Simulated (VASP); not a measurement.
Computed with PBE GGA + U (Dudarev), VASP's PBE PAW potentials (set 64) (plane waves; VASP 6.6.1).

Input for VASP

INCAR:
```
LCHARG = .FALSE.
LREAL = .FALSE.
EDIFF = 1E-6
LDAU = .TRUE.
GGA = PE   ! PBE
SYSTEM = TiN
ALGO = Normal
SIGMA = 0.1   ! width (eV)
NELM = 100   ! most electronic steps
LASPH = .TRUE.   ! aspherical one-centre terms
PREC = Accurate
LDAUJ = 0 0
ISMEAR = 1
LWAVE = .FALSE.
ISIF = 2   ! forces and stress, cell fixed
LDAUPRINT = 1
LORBIT = 10
LDAUTYPE = 2
ENCUT = 520   ! plane-wave cut-off (eV)
LDAUU = 8.0 0
LDAUL = 2 -1
LMAXMIX = 4   ! l cut-off of mixed one-centre charges
```

KPOINTS:
```
Automatic
0
G
 13 13 13
0 0 0
```

**POSCAR**
```
TiN
1.0
  0.0000000000   2.1624000000   2.1624000000
  2.1624000000   0.0000000000   2.1624000000
  2.1624000000   2.1624000000   0.0000000000
Ti N
1 1
Cart
  0.0000000000   0.0000000000   0.0000000000
  2.1624000000   2.1624000000   2.1624000000
```

POTCAR, in this order: Ti_sv N (PBE.64 set). Program: vasp_std.

Problem. Predict the energy per atom (σ→0), pressure, band gap (on the k-mesh).

Solution. 
```
Property                                                     Value
------------------------  ----------------------------------------
energy per atom (σ→0)                               -6.844 eV/atom
band gap (on the k-mesh)  none (metal, semimetal or under 0.01 eV)
pressure                                                  8.37 GPa
```

**OSZICAR**
```
...
DAV:   9    -0.136971325799E+02    0.67261E-01   -0.18206E-01  2644   0.385E+00    0.113E+00
DAV:  10    -0.136963598537E+02    0.77273E-03   -0.15020E-01  2100   0.533E+00    0.103E+00
DAV:  11    -0.136887139151E+02    0.76459E-02   -0.33345E-02  2156   0.296E+00    0.926E-02
DAV:  12    -0.136887499370E+02   -0.36022E-04   -0.77357E-04  2492   0.384E-01    0.116E-01
DAV:  13    -0.136886902082E+02    0.59729E-04   -0.28461E-04  2376   0.236E-01    0.284E-02
DAV:  14    -0.136886842970E+02    0.59112E-05   -0.20089E-05  2872   0.557E-02    0.785E-03
DAV:  15    -0.136886840110E+02    0.28606E-06   -0.15154E-06  1528   0.205E-02
   1 F= -.13688684E+02 E0= -.13688605E+02  d E =-.237545E-03
```

The compound is TiN in the rock salt structure. The cell was not relaxed at this level: its cubic lattice constant, 4.325 Å, is larger than that of real TiN, and this stretch by itself lowers the pressure. The run is one of a series of settings (LDAU = .TRUE., LDAUJ = 0 0, LDAUL = 2 -1, LDAUTYPE = 2, LDAUU = 8.0 0 against the base run). A U of 8 eV on the Ti d shell is a test value, far too large for this metallic nitride, which is usually treated without a U, so the energy and pressure belong to this setting and this stretched cell and aren't predictions for real TiN. The electron count is odd and the run is not spin-polarised, which forces a metal.
